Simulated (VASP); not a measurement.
Calculation: PBE GGA, VASP's PBE PAW potentials (set 64) (plane waves; VASP).

VASP ran on this input.

### INCAR
```
LREAL  =  F   # projection in real space or not
ISIF  =  3   # ions, shape and volume
PSTRESS  =  50
EDIFF  =  1E-6
NELM  =  100   # most electronic steps
LASPH  =  T   # aspherical one-centre terms
SYSTEM  =  SnS2
IBRION  =  2
ISMEAR  =  0   # Gaussian
ALGO  =  Normal   # blocked Davidson
LWAVE  =  F
EDIFFG  =  -0.02   # ionic stop
SIGMA  =  0.05
LMAXMIX  =  4   # l cut-off of mixed one-centre charges
GGA  =  PE   # PBE
NSW  =  40
ENCUT  =  500   # plane-wave cut-off (eV)
LCHARG  =  F
PREC  =  Accurate
```

POSCAR:
```
SnS2
1
    1.8192546507    -3.1510421689    -0.0000000000
    1.8192546507     3.1510421689     0.0000000000
   -0.0000000000    -0.0000000000     5.5636789168
Sn S
1 2
Direct
  0.0000000000   0.0000000000   0.0000000000
  0.3333330000   0.6666670000   0.2653003972
  0.6666670000   0.3333330000   0.7346996028
```

KPOINTS:
```
Automatic mesh
0
Gamma
7 7 4
0 0 0
```

POTCAR, in this order: Sn_d S (PBE.64 set). Program: vasp_std.

The resulting files:

### OUTCAR
```
 ion  position               nearest neighbor table
   1  0.000  0.000  0.000-   2 2.57   3 2.57   3 2.57   2 2.57   3 2.57   2 2.57
   2  0.333  0.667  0.265-   1 2.57   1 2.57   1 2.57
   3  0.667  0.333  0.735-   1 2.57   1 2.57   1 2.57
  LATTYP: Found a hexagonal cell.
 ALAT       =     3.6385098920
 C/A-ratio  =     1.5291091908
 Subroutine PRICEL returns:
 Original cell was already a primitive cell.
 Subroutine GETGRP returns: Found 12 space group operations
The static configuration has the point symmetry D_3d.
The dynamic configuration has the point symmetry D_3d.
 Subroutine INISYM returns: Found 12 space group operations
 Subroutine IBZKPT returns following result:
 Found     28 irreducible k-points:

 Following reciprocal coordinates:
            Coordinates               Weight
  0.000000  0.000000  0.000000      1.000000
  0.142857  0.000000  0.000000      6.000000
  0.285714  0.000000  0.000000      6.000000
  0.428571  0.000000  0.000000      6.000000
  0.142857  0.142857  0.000000      6.000000
  0.285714  0.142857  0.000000     12.000000
  0.428571  0.142857  0.000000      6.000000
  0.285714  0.285714  0.000000      6.000000
  0.000000  0.000000  0.250000      2.000000
  0.142857  0.000000  0.250000      6.000000
  0.000000  0.142857  0.250000      6.000000
  0.285714  0.000000  0.250000      6.000000
  0.000000  0.285714  0.250000      6.000000
  0.428571  0.000000  0.250000      6.000000
  0.000000  0.428571  0.250000      6.000000
  0.142857  0.142857  0.250000     12.000000
  0.285714  0.142857  0.250000     12.000000
 -0.142857  0.428571  0.250000     12.000000
  0.428571  0.142857  0.250000     12.000000
  0.285714  0.285714  0.250000     12.000000
  0.000000  0.000000  0.500000      1.000000
  0.142857  0.000000  0.500000      6.000000
...
```

**OSZICAR**
```
       N       E                     dE             d eps       ncg     rms          rms(c)
DAV:   1     0.200290468501E+03    0.20029E+03   -0.12639E+04   952   0.182E+03
DAV:   2     0.847578803490E+01   -0.19181E+03   -0.18789E+03  1033   0.416E+02
DAV:   3    -0.129079881903E+02   -0.21384E+02   -0.20567E+02  1249   0.125E+02
DAV:   4    -0.135394788580E+02   -0.63149E+00   -0.63082E+00  1209   0.226E+01
DAV:   5    -0.135557417995E+02   -0.16263E-01   -0.16261E-01  1483   0.361E+00    0.914E+00
DAV:   6    -0.130880877991E+02    0.46765E+00   -0.11741E+00  1426   0.124E+01    0.658E+00
DAV:   7    -0.130631019232E+02    0.24986E-01   -0.30137E-01  1276   0.386E+00    0.206E+00
DAV:   8    -0.130625386716E+02    0.56325E-03   -0.27831E-02  1216   0.181E+00    0.670E-01
DAV:   9    -0.130629448448E+02   -0.40617E-03   -0.25103E-03  1212   0.409E-01    0.149E-01
DAV:  10    -0.130629364799E+02    0.83649E-05   -0.32342E-04  1370   0.159E-01    0.769E-02
DAV:  11    -0.130629870294E+02   -0.50549E-04   -0.72872E-05  1120   0.571E-02    0.155E-02
DAV:  12    -0.130629896956E+02   -0.26662E-05   -0.37370E-06  1317   0.151E-02    0.165E-02
DAV:  13    -0.130629913022E+02   -0.16067E-05   -0.34186E-06  1034   0.147E-02    0.322E-03
DAV:  14    -0.130629913044E+02   -0.21237E-08   -0.88944E-08   717   0.247E-03
   1 F= -.11072322E+02 E0= -.11072322E+02  d E =-.110723E+02
```

File OUTCAR:
```
------------------------ aborting loop because EDIFF is reached ----------------------------------------
  FORCE on cell =-STRESS in cart. coord.  units (eV):
  Direction    XX          YY          ZZ          XY          YZ          ZX
  --------------------------------------------------------------------------------------
  Total        1.9764551      1.9764559      1.9680944     -0.0000000      0.0000000      0.0000000
  in kB       49.6429716     49.6429931     49.4329744     -0.0000000      0.0000000      0.0000000
  external PRESSURE =      -0.4270203 kB  Pullay stress =      50.0000000 kB
  volume of cell :       63.79
      direct lattice vectors                 reciprocal lattice vectors
     1.819254651 -3.151042169  0.000000000     0.274837830 -0.158677661  0.000000000
     1.819254651  3.151042169  0.000000000     0.274837830  0.158677661  0.000000000
     0.000000000  0.000000000  5.563678917     0.000000000  0.000000000  0.179737187
  FREE ENERGIE OF THE ION-ELECTRON SYSTEM (eV)
  ---------------------------------------------------
  free  energy   TOTEN  =       -13.0629913044 eV

  energy  without entropy=      -13.0629913044  energy(sigma->0) =      -13.06299130
  enthalpy is  TOTEN    =       -11.0723217000 eV   P V=        1.9906696044

 reached required accuracy - stopping structural energy minimisation
```
(Selected blocks of OUTCAR.)

### OUTCAR
```
 val. band max:        5.7619599825   @ k =   0.0000   0.0000   0.0000

 cond. band min:       6.8830624522   @ k =   0.0000   0.4286   0.2500


 Fermi energy:         6.0135837075

 k-point     1 :       0.0000    0.0000    0.0000
  band No.  band energies     occupation
      1     -15.4931      2.00000
      2     -15.4931      2.00000
      3     -15.4502      2.00000
      4     -15.4213      2.00000
      5     -15.4213      2.00000
      6      -8.4990      2.00000
      7      -6.2251      2.00000
      8      -0.5237      2.00000
      9       4.8273      2.00000
     10       4.8273      2.00000
     11       4.9869      2.00000
     12       4.9869      2.00000
     13       5.7620      2.00000
     14       7.3964      0.00000
     15       9.0878      0.00000
     16      10.9836      0.00000
     17      10.9837      0.00000

 k-point     2 :       0.1429    0.0000    0.0000
  band No.  band energies     occupation
      1     -15.5062      2.00000
      2     -15.4812      2.00000
      3     -15.4412      2.00000
      4     -15.4288      2.00000
      5     -15.4201      2.00000
      6      -8.2685      2.00000
      7      -6.0753      2.00000
      8      -0.4236      2.00000
      9       3.1691      2.00000
     10       4.1085      2.00000
     11       4.2301      2.00000
     12       5.3291      2.00000
     13       5.7251      2.00000
     14       8.3386      0.00000
     15       9.8822      0.00000
     16      10.7441      0.00000
     17      11.2978      0.00000

 k-point     3 :       0.2857    0.0000    0.0000
  band No.  band energies     occupation
      1     -15.5406      2.00000
      2     -15.4635      2.00000
      3     -15.4485      2.00000
      4     -15.4132      2.00000
      5     -15.4084      2.00000
      6      -7.6158      2.00000
      7      -5.7669      2.00000
      8      -0.5146      2.00000
      9       1.5902      2.00000
     10       2.8771      2.00000
     11       3.3260      2.00000
...
```

Without a dispersion term in the relaxation, distances and binding between the weakly bound layers, chains or molecules are unreliable, and so is what depends on them. Unless said otherwise, spin-orbit coupling is left out, though it shifts the bands of the heavy elements here.

The compound is SnS2 in the 1T layered structure. It was relaxed first under an external pressure of 5 GPa.
